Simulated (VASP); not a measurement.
Data:

```yaml
crystal:
  lattice:
    - [0.00000, 2.18443, 2.18443]
    - [2.18443, 0.00000, 2.18443]
    - [2.18443, 2.18443, 0.00000]
  atoms:
    - { symbol: Nb, position: [0.00000, 0.00000, 0.00000] }
    - { symbol: C, position: [0.50000, 0.50000, 0.50000] }
```

Method: vdW-DF-cx, VASP's PBE PAW potentials (set 64) (plane waves; VASP). Numerical set-up: 520 eV cut-off, 14×14×14 Γ-centred mesh, first-order Methfessel-Paxton smearing of 0.10 eV, potentials Nb_sv C.

Task: Give the stress tensor in GPa (positive for a compressed cell).

Result: 
```
22.26   0.00   0.00
 0.00  22.26   0.00
 0.00   0.00  22.26
```
The pressure is its mean diagonal, 22.26 GPa.

The compound is NbC in the rock salt structure. This cell is one point of a volume scan, at 0.94 of the reference volume. The electron count is odd and the run is not spin-polarised, which forces a metal.
